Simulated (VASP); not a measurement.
Method: PBE GGA, VASP's PBE PAW potentials (set 64) (plane waves; VASP 6.6.1).

VASP input:

KPOINTS:
```
Automatic mesh
0
Gamma
14 14 2
0 0 0
```

INCAR:
```
SYSTEM = Ir, (111) planes slid
PREC = Normal
ENCUT = 400
EDIFF = 1E-5
NELM = 100
ALGO = Normal
LREAL = Auto
LASPH = .TRUE.
ISMEAR = 1
SIGMA = 0.1
GGA = PE
LMAXMIX = 6
LWAVE = .TRUE.
LCHARG = .FALSE.
NELMIN = 4
SYMPREC = 1E-4
IBRION = 2
ISIF = 2
NSW = 0
EDIFFG = -0.03
```

POSCAR:
```
Ir, (111) planes slid
2.715290
  1.0000000000   0.0000000000   0.0000000000
 -0.5000000000   0.8660253601   0.0000000000
 -0.1249999079  -0.0721687186   7.3484692243
Ir
9
direct
  0.0000170000   0.0000080000   0.0001000000
  0.6852020000   0.3426010000   0.1112110000
  0.3703870000   0.6851940000   0.2223220000
  1.0555720000   1.0277860000   0.3334330000
  0.7407570000   0.3703790000   0.4445440000
  0.4259430000   0.7129710000   0.5556560000
  1.1111280000   1.0555640000   0.6667670000
  0.7963130000   0.3981560000   0.7778780000
  0.4814980000   0.7407490000   0.8889890000
```

POTCAR, in this order: Ir (PBE.64 set). Program: vasp_std.

Task: What will the output report for the number of irreducible k-points (NKPTS), largest plane-wave count, number of space-group operations, FFT grid (NGX, NGY, NGZ)?

Result: 
The number of irreducible k-points (NKPTS) is 114. The largest plane-wave count is 2366. The number of space-group operations comes out as 4. The FFT grid (NGX, NGY, NGZ) is 14 × 14 × 98.

The cell is a supercell, built from Ir (fcc). VASP warned that the highest band is occupied, so more bands are needed.
